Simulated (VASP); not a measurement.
Method: PBE GGA, VASP's PBE PAW potentials (set 64) (plane waves; VASP).

Input for VASP

INCAR:
```
SYSTEM  =  Mo(110) slab
PREC  =  Normal; ENCUT  =  400; LREAL  =  .False.
LASPH  =  .True.
EDIFF  =  1E-6; NELM  =  100; NELMIN  =  4
ALGO  =  Normal; LMAXMIX  =  4
ISMEAR  =  1; SIGMA  =  0.1
GGA  =  PE
LWAVE  =  .False.; LCHARG  =  .False.; LORBIT  =  11
LVHAR  =  .True.
DIPOL  =  0.5 0.5 0.5
LDIPOL  =  .True.; IDIPOL  =  3
```

KPOINTS:
```
Automatic mesh
0
Gamma
11 11 1
0 0 0
```

File POSCAR:
```
Mo(110) slab
1
    2.7401252014     0.0000000000     0.0000000000
   -0.9133754019     2.5834146048     0.0000000000
    0.0000000000     0.0000000000    26.2532958674
Mo
5
Direct
  0.5000000000   0.5000000000   0.3335653440
  0.0000000000   0.0000000000   0.4141904882
  0.5000000000   0.5000000000   0.5000000000
  0.0000000000   0.0000000000   0.5858095118
  0.5000000000   0.5000000000   0.6664346560
```

POTCAR, in this order: Mo_sv (PBE.64 set). Program: vasp_std. Read from the step before: WAVECAR.

Q: Estimate the energy per atom (σ→0), band gap (on the k-mesh).

A: 
```json
{
  "energy per atom (σ→0)": "-10.441 eV/atom",
  "band gap (on the k-mesh)": "none (metal, semimetal or under 0.01 eV)"
}
```

OSZICAR:
```
       N       E                     dE             d eps       ncg     rms          rms(c)
DAV:   1    -0.522039761777E+02   -0.52204E+02   -0.12032E-03  4060   0.192E-01    0.812E-02
DAV:   2    -0.522061893322E+02   -0.22132E-02   -0.19579E-02  4002   0.768E-01    0.264E-01
DAV:   3    -0.522037329785E+02    0.24564E-02   -0.11809E-02  4272   0.633E-01    0.246E-02
DAV:   4    -0.522037362487E+02   -0.32702E-05   -0.16288E-04  3576   0.627E-02    0.672E-03
DAV:   5    -0.522037373231E+02   -0.10744E-05   -0.11760E-05  3652   0.112E-02    0.150E-03
DAV:   6    -0.522037374475E+02   -0.12441E-06   -0.40378E-07  2336   0.275E-03
   1 F= -.52203737E+02 E0= -.52203965E+02  d E =0.683448E-03
```

The cell is a thin slab with vacuum, built from Mo (bcc): (110) face.
